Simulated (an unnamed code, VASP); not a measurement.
# CuC2: VASP beside the unnamed code, part 2 of 2

Wanted: the spread between two codes on one cell, functional and k mesh. The cell is invented: As first built, before any earlier steps moved the atoms: it takes the Si2Ni structure with all of its atoms replaced by other elements, volume scaled by an estimate. It may not be a known or stable phase. The cell comes out of the VASP series on this material, whose earlier steps may have relaxed, scaled or displaced it; both programs get it as it stands.

VASP 6.6.1 and the unnamed code.

So far: The structure; the unnamed code: zone-centre phonons, LDA.

**3. VASP: zone-centre phonons, LDA**

Level of this step: LDA; plane waves and PAW (Cu, C); invented cell (VASP).

The same cell, functional (in two slightly different forms), mesh and smearing now go to VASP, with its own data sets and cutoff.

Lines of VASP's logs that name or quote its potential files are left out.

The input, INCAR:

```
SYSTEM = CuC2
PREC = Accurate
ENCUT = 520
EDIFF = 1E-08
NELM = 100
ISMEAR = -1
SIGMA = 0.05
LREAL = .FALSE.
ALGO = Normal
GGA = CA
LORBIT = 11
LWAVE = .FALSE.
LCHARG = .FALSE.
IBRION = 8
ISIF = 2
```

The input, POSCAR:

```
CuC2
1.0
    0.0000000000      2.3476160804      2.3476160804
    2.3476160804      0.0000000000      2.3476160804
    2.3476160804      2.3476160804      0.0000000000
Cu C
1 2
Direct
    0.0000000000      0.0000000000      0.0000000000
    0.2500000000      0.2500000000      0.2500000000
    0.7500000000      0.7500000000      0.7500000000
```

The input, KPOINTS:

```
Automatic mesh
0
Gamma
8 8 8
0 0 0
```

PAW data sets: Cu and C (LDA family, release 64).

The run is started by

```
$ mpirun -np 1 vasp_std
```

Numbers of over 12 decimals in the logs are rounded to 6 here.

Log:

```text
[banner, memory and clock lines left out]
running    1 mpi-ranks, on    1 nodes
 distrk:  each k-point on    1 cores,    1 groups
 distr:  one band on    1 cores,    1 groups

 POSCAR found type information on POSCAR CuC
 POSCAR found :  2 types and       3 ions
 LDA part: xc-table for (Slater(with rela. corr.)+CA(PZ))
 , standard interpolation
 POSCAR, INCAR and KPOINTS ok, starting setup
 FFT: planning ... GRIDC
 FFT: planning ... GRID_SOFT
 FFT: planning ... GRID
 WAVECAR not read
 entering main loop
       N       E                     dE             d eps       ncg     rms          rms(c)
DAV:   1     0.101139688469E+03    0.10114E+03   -0.94275E+03   786   0.203E+03
DAV:   2    -0.133667854476E+02   -0.11451E+03   -0.10900E+03   829   0.338E+02
DAV:   3    -0.234265583698E+02   -0.10060E+02   -0.93334E+01   973   0.953E+01
DAV:   4    -0.238608776371E+02   -0.43432E+00   -0.42936E+00   933   0.186E+01
DAV:   5    -0.238727773192E+02   -0.11900E-01   -0.11897E-01   946   0.323E+00    0.267E+01
DAV:   6    -0.361397861406E+02   -0.12267E+02   -0.16863E+02   770   0.541E+02    0.224E+01
DAV:   7    -0.195466585171E+02    0.16593E+02   -0.35317E+01   889   0.184E+02    0.951E+00
DAV:   8    -0.179330932200E+02    0.16136E+01   -0.35184E+00  1147   0.692E+01    0.465E+00
DAV:   9    -0.175103864219E+02    0.42271E+00   -0.18103E+00  1099   0.578E+01    0.129E+00
DAV:  10    -0.175278504275E+02   -0.17464E-01   -0.37512E-01  1067   0.855E+00    0.639E-01
DAV:  11    -0.175246467794E+02    0.32036E-02   -0.78840E-03   844   0.858E-01    0.523E-01
DAV:  12    -0.175361116544E+02   -0.11465E-01   -0.83040E-02  1069   0.128E+01    0.103E+00
DAV:  13    -0.175202964998E+02    0.15815E-01   -0.37290E-02   943   0.931E+00    0.306E-02
DAV:  14    -0.175205576255E+02   -0.26113E-03   -0.23226E-03  1001   0.108E+00    0.106E-01
DAV:  15    -0.175204541087E+02    0.10352E-03   -0.14511E-04  1132   0.449E-01    0.562E-02
DAV:  16    -0.175204106386E+02    0.43470E-04   -0.90218E-05  1053   0.409E-01    0.762E-03
DAV:  17    -0.175204115879E+02   -0.94924E-06   -0.14250E-05   880   0.370E-02    0.575E-03
DAV:  18    -0.175204116168E+02   -0.28910E-07   -0.36632E-07   970   0.638E-03    0.575E-03
DAV:  19    -0.175204112093E+02    0.40749E-06   -0.59508E-07  1017   0.358E-02    0.152E-03
DAV:  20    -0.175204111968E+02    0.12508E-07   -0.98816E-08   989   0.542E-03    0.880E-04
DAV:  21    -0.175204111871E+02    0.96243E-08   -0.90837E-09   382   0.329E-03
   1 F= -.17520411E+02 E0= -.17508491E+02  d E =-.238399E-01
 Linear response reoptimize wavefunctions to high precision
DAV:   1    -0.175204111846E+02    0.25179E-08   -0.10899E-08  1059   0.224E-03
DAV:   2    -0.175204111847E+02   -0.40700E-10   -0.23682E-10   377   0.160E-04
 Linear response DOF=           2
 Linear response progress:
  Degree of freedom:   1/  2
       N       E                     dE             d eps       ncg     rms          rms(c)
RMM:   1    -0.238822061809E+00   -0.23882E+00   -0.95327E-02  2317   0.755E+00
RMM:   2    -0.236934307162E+00    0.18878E-02   -0.14213E-02  2089   0.227E+00    0.218E-01
RMM:   3    -0.237612614548E+00   -0.67831E-03   -0.34330E-03  2227   0.556E-01    0.137E-01
RMM:   4    -0.238016173697E+00   -0.40356E-03   -0.11406E-03  2295   0.330E-01    0.240E-02
RMM:   5    -0.237871995228E+00    0.14418E-03   -0.79703E-05  2255   0.877E-02    0.100E-02
RMM:   6    -0.237880146935E+00   -0.81517E-05   -0.62531E-06  2029   0.388E-02    0.760E-03
RMM:   7    -0.237901073905E+00   -0.20927E-04   -0.28841E-06  1973   0.220E-02    0.226E-03
RMM:   8    -0.237888502022E+00    0.12572E-04   -0.43577E-07  2423   0.667E-03    0.107E-03
RMM:   9    -0.237878079111E+00    0.10423E-04   -0.33854E-08  2317   0.272E-03    0.996E-05
RMM:  10    -0.237878541621E+00   -0.46251E-06    0.18458E-08  2378   0.749E-04    0.517E-05
RMM:  11    -0.237878219905E+00    0.32172E-06   -0.33308E-10  2247   0.272E-04    0.191E-05
RMM:  12    -0.237878121827E+00    0.98078E-07   -0.53184E-10  2358   0.113E-04    0.453E-06
RMM:  13    -0.237878127115E+00   -0.52888E-08    0.38733E-10  2445   0.379E-05    0.923E-07
 first order change of Fermi-energy  -0.40208E-03
 force on displaced ion       1 direction 1 :  -9.939   0.000   0.000
 Linear response progress:
  Degree of freedom:   2/  2
       N       E                     dE             d eps       ncg     rms          rms(c)
RMM:   1    -0.110774450448E+00   -0.11077E+00   -0.16280E-02  4380   0.457E+00
RMM:   2    -0.102709973442E+00    0.80645E-02   -0.12214E-02  3462   0.184E+00    0.914E-02
RMM:   3    -0.103501761066E+00   -0.79179E-03   -0.40445E-03  3926   0.580E-01    0.432E-02
RMM:   4    -0.103600786148E+00   -0.99025E-04   -0.15425E-04  3953   0.134E-01    0.155E-02
RMM:   5    -0.103658461532E+00   -0.57675E-04   -0.18524E-05  4038   0.428E-02    0.361E-03
RMM:   6    -0.103659092443E+00   -0.63091E-06   -0.11684E-06  3739   0.150E-02    0.192E-03
RMM:   7    -0.103658281392E+00    0.81105E-06   -0.73127E-07  3446   0.902E-03    0.674E-04
RMM:   8    -0.103657124678E+00    0.11567E-05   -0.92875E-08  4047   0.358E-03    0.315E-04
RMM:   9    -0.103656999849E+00    0.12483E-06   -0.33189E-08  4145   0.105E-03    0.201E-04
RMM:  10    -0.103656769860E+00    0.22999E-06    0.15537E-08  3859   0.477E-04    0.354E-05
RMM:  11    -0.103656741013E+00    0.28847E-07   -0.58923E-10  3932   0.191E-04    0.131E-05
RMM:  12    -0.103656779578E+00   -0.38565E-07   -0.50006E-10  4076   0.684E-05    0.366E-06
RMM:  13    -0.103656768695E+00    0.10883E-07    0.37223E-10  4055   0.245E-05    0.171E-06
RMM:  14    -0.103656763839E+00    0.48562E-08    0.15896E-10  3929   0.886E-06    0.326E-07
 first order change of Fermi-energy   0.62300E-04
 force on displaced ion       2 direction 1 :   0.108   0.000   0.000
 Linear response finished
```

OUTCAR, selected parts (step 3):

```text
ion  position               nearest neighbor table
   1  0.000  0.000  0.000-   3 2.03   3 2.03   3 2.03   2 2.03   3 2.03   2 2.03   2 2.03   2 2.03

  LATTYP: Found a face centered cubic cell.
 ALAT       =     4.6952321608

 Subroutine GETGRP returns: Found 48 space group operations
 (whereof 48 operations were pure point group operations)

The static configuration has the point symmetry O_h .

 Found     29 irreducible k-points:

   k-points           NKPTS =     29   k-points in BZ     NKDIM =     29   number of bands    NBANDS=     13

   dimension x,y,z NGX =    28 NGY =   28 NGZ =   28
   dimension x,y,z NGXF=    56 NGYF=   56 NGZF=   56

   ENCUT  =  520.0 eV  38.22 Ry    6.18 a.u.   6.17  6.17  6.17*2*pi/ulx,y,z

   NELECT =      19.0000    total number of electrons

 k-points in reciprocal lattice and weights: Automatic mesh
   0.00000000  0.00000000  0.00000000       0.002
   0.12500000  0.00000000  0.00000000       0.016
   0.25000000  0.00000000  0.00000000       0.016
   0.37500000  0.00000000  0.00000000       0.016
   0.50000000  0.00000000  0.00000000       0.008
   0.12500000  0.12500000  0.00000000       0.012
   0.25000000  0.12500000  0.00000000       0.047
   0.37500000  0.12500000  0.00000000       0.047
   0.50000000  0.12500000  0.00000000       0.047
[...]
-0.37500000  0.50000000  0.12500000       0.023
  -0.25000000  0.50000000  0.25000000       0.012

 average (electrostatic) potential at core
       1 -66.2233       2 -52.8132       3 -52.8132

  Total       -0.0122758     -0.0122758     -0.0122758      0.0000000     -0.0000000     -0.0000000
  in kB       -0.7600611     -0.7600611     -0.7600611      0.0000000     -0.0000000     -0.0000000
  external PRESSURE =      -0.7600611 kB  Pullay stress =       0.0000000 kB

  energy-cutoff  :      520.00
  volume of cell :       25.88
      direct lattice vectors                 reciprocal lattice vectors
     0.000000000  2.347616080  2.347616080    -0.212982014  0.212982014  0.212982014
     2.347616080  0.000000000  2.347616080     0.212982014 -0.212982014  0.212982014
     2.347616080  2.347616080  0.000000000     0.212982014  0.212982014 -0.212982014

 POSITION                                       TOTAL-FORCE (eV/Angst)
 -----------------------------------------------------------------------------------
      0.00000      0.00000      0.00000         0.000000     -0.000000      0.000000
      1.17381      1.17381      1.17381        -0.000000     -0.000000      0.000000
      3.52142      3.52142      3.52142         0.000000      0.000000      0.000000
 -----------------------------------------------------------------------------------
    total drift:                               -0.000000     -0.000000      0.000000

 Eigenvectors and eigenvalues of the dynamical matrix
 ----------------------------------------------------

   1 f  =   11.779503 THz    74.012799 2PiTHz  392.921920 cm-1    48.716087 meV
             X         Y         Z           dx          dy          dz
      0.000000  0.000000  0.000000     0.524871   -0.000242    0.000000
      1.173808  1.173808  1.173808    -0.601876    0.000278    0.000000
      3.521424  3.521424  3.521424    -0.601876    0.000278    0.000000

   2 f  =   11.779503 THz    74.012799 2PiTHz  392.921920 cm-1    48.716087 meV
             X         Y         Z           dx          dy          dz
      0.000000  0.000000  0.000000    -0.000000    0.000000   -0.524871
      1.173808  1.173808  1.173808    -0.000000    0.000000    0.601876
      3.521424  3.521424  3.521424    -0.000000    0.000000    0.601876

   3 f  =   11.779503 THz    74.012799 2PiTHz  392.921920 cm-1    48.716087 meV
             X         Y         Z           dx          dy          dz
      0.000000  0.000000  0.000000    -0.000242   -0.524871    0.000000
      1.173808  1.173808  1.173808     0.000278    0.601876   -0.000000
      3.521424  3.521424  3.521424     0.000278    0.601876   -0.000000

   4 f/i=    0.015383 THz     0.096657 2PiTHz    0.513134 cm-1     0.063620 meV
             X         Y         Z           dx          dy          dz
      0.000000  0.000000  0.000000     0.535157   -0.660268   -0.046506
      1.173808  1.173808  1.173808     0.233344   -0.287896   -0.020278
      3.521424  3.521424  3.521424     0.233344   -0.287896   -0.020278

   5 f/i=    0.015383 THz     0.096657 2PiTHz    0.513134 cm-1     0.063620 meV
             X         Y         Z           dx          dy          dz
      0.000000  0.000000  0.000000     0.661495    0.535607    0.007732
      1.173808  1.173808  1.173808     0.288431    0.233540    0.003371
      3.521424  3.521424  3.521424     0.288431    0.233540    0.003371

   6 f/i=    0.015383 THz     0.096657 2PiTHz    0.513134 cm-1     0.063620 meV
             X         Y         Z           dx          dy          dz
      0.000000  0.000000  0.000000    -0.023266    0.041003   -0.849875
      1.173808  1.173808  1.173808    -0.010145    0.017879   -0.370570
      3.521424  3.521424  3.521424    -0.010145    0.017879   -0.370570

   7 f/i=   10.244037 THz    64.365184 2PiTHz  341.704302 cm-1    42.365915 meV
             X         Y         Z           dx          dy          dz
      0.000000  0.000000  0.000000     0.000000    0.000000    0.000000
      1.173808  1.173808  1.173808     0.700362   -0.097401    0.002367
      3.521424  3.521424  3.521424    -0.700362    0.097401   -0.002367

   8 f/i=   10.244037 THz    64.365184 2PiTHz  341.704302 cm-1    42.365915 meV
             X         Y         Z           dx          dy          dz
      0.000000  0.000000  0.000000     0.000000   -0.000000    0.000000
      1.173808  1.173808  1.173808    -0.000183   -0.018492   -0.706865
      3.521424  3.521424  3.521424     0.000183    0.018492    0.706865

   9 f/i=   10.244037 THz    64.365184 2PiTHz  341.704302 cm-1    42.365915 meV
             X         Y         Z           dx          dy          dz
      0.000000  0.000000  0.000000    -0.000000   -0.000000   -0.000000
      1.173808  1.173808  1.173808    -0.097429   -0.700122    0.018341
      3.521424  3.521424  3.521424     0.097429    0.700122   -0.018341

 ELASTIC MODULI CONTR FROM IONIC RELAXATION (kBar)
 Direction    XX          YY          ZZ          XY          YZ          ZX
 --------------------------------------------------------------------------------
 XX          -0.0000      0.0000      0.0000      0.0000     -0.0000      0.0000
 YY           0.0000     -0.0000     -0.0000      0.0000     -0.0000      0.0000
 ZZ           0.0000      0.0000     -0.0000      0.0000      0.0000      0.0000
 XY           0.0000      0.0000     -0.0000      0.0000     -0.0000      0.0000
 YZ          -0.0000      0.0000      0.0000     -0.0000      0.0000      0.0000
 ZX           0.0000     -0.0000     -0.0000     -0.0000     -0.0000     -0.0000
 --------------------------------------------------------------------------------
```

Energies printed during the response cycles are not total energies of the cell.

**4. Comparison**

Known differences besides the PAW data sets themselves: the two LDA forms differ slightly; the data sets hold 27 valence electrons in the unnamed code (default PAW (the set named soft_2) files) and 19 in VASP; the cutoff is 420 eV in the unnamed code and 520 eV in VASP; the unnamed code makes its cores anew for this functional, VASP keeps those of its LDA data sets. Total energies have different zeros and are not compared.

The two programs side by side:

```csv
quantity,unnamed code,VASP,difference
mode 1 to 3 (cm⁻¹),-294.5,-341.7,-13.81 %
mode 7 to 9 (cm⁻¹),391.9,392.9,-0.27 %
```

**5. What moves the difference**

The difference is large enough to ask for its cause, so further runs change the set-up of one program at a time, as the table lists.

```csv
run,difference in mode 1 to 3 (%)
as above,-14
The unnamed code's larger PAW set (cutoff 1050 eV),-14
norm-conserving potentials (cutoff 1252 eV),-33
```

Wall times of the further runs, in the table's order: the unnamed code 11 s and the unnamed code 8.4 s, on 4 threads of Arm Neoverse V2, shared host.

**6. Results**

```yaml
difference_in_mode_1_to_3_zone_centre_phonons_lda: -14 %
```

What this shows: The difference in mode 1 to 3 is -14 % (zone-centre phonons, LDA), beyond the 3 % picked in this series as the mark of a large difference. For zone-centre phonons, LDA: no further run halves the difference in mode 1 to 3 (one raises it to -33 %); only the unnamed code's side was varied. How closely two codes agree says nothing of how well the functional describes the real material.

[Lines on the potential files, build, host, timing and source positions are cut from VASP's logs without a mark.]

[Logs are printed without paths, hosts, clocks, repeated set-up lines and the standing remarks that a program may print on its own settings, such as how far it seeks lower states.]

[Hosts, paths, dates, database ids (printed as entryN), source tags and the programs' standing remarks are cut or masked in the printed files.]
